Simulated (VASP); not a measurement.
Clamped-ion elastic constants (GPa) of a crystal from PBEsol GGA, VASP's PBE PAW potentials (set 64) (VASP):

|  | xx | yy | zz | yz | xz | xy |
|---|---|---|---|---|---|---|
| xx | 220.2 | 8.9 | 68.1 | 0.0 | 0.0 | 0.0 |
| yy | 8.9 | 220.2 | 68.1 | 0.0 | 0.0 | 0.0 |
| zz | 68.1 | 68.1 | 299.1 | 0.0 | 0.0 | 0.0 |
| yz | 0.0 | 0.0 | 0.0 | 33.5 | 0.0 | 0.0 |
| xz | 0.0 | 0.0 | 0.0 | 0.0 | 33.5 | 0.0 |
| xy | 0.0 | 0.0 | 0.0 | 0.0 | 0.0 | 105.7 |

Finite-difference elastic constants of metals are sensitive to mesh and smearing; shear constants can be off by tens of GPa.

### Question
Work out the Voigt, Reuss and Hill moduli, Young's modulus and Poisson's ratio.

### Answer
All eigenvalues are positive (smallest 33.5 GPa), so the crystal passes the Born criteria for uniform strain with the ions clamped. That doesn't test its phonons. K_V = (C11+C22+C33+2(C12+C13+C23))/9 = (739.5 + 2×145.1)/9 = 114.4 GPa; G_V = (739.5 − 145.1 + 3×172.7)/15 = 74.2 GPa. From the compliances, K_R = 106.8 GPa and G_R = 55.4 GPa. Hill: K = 110.6 GPa, G = 64.8 GPa, E = 9KG/(3K+G) = 162.6 GPa, ν = (3K−2G)/(2(3K+G)) = 0.255. K/G = 1.71, below Pugh's 1.75; universal anisotropy A^U = 1.77.

### Question
With a density of 3.74 g/cm³, what are the mean sound speeds?

### Answer
v_l = √((K+4G/3)/ρ) = 7.26 km/s and v_t = √(G/ρ) = 4.16 km/s. The crystal is P (relaxed from the omega structure, space group P6/mmm), hexagonal.

The structure was generated: P was put into the omega type (P6/mmm), which need not be its known phase. It was relaxed first, but stresses of up to 5.5 GPa remained in this run. Zone-centre phonons are imaginary (up to 172i cm⁻¹), so the structure is dynamically unstable, and the moduli and sound speeds are those of a hypothetical crystal held in this symmetry.
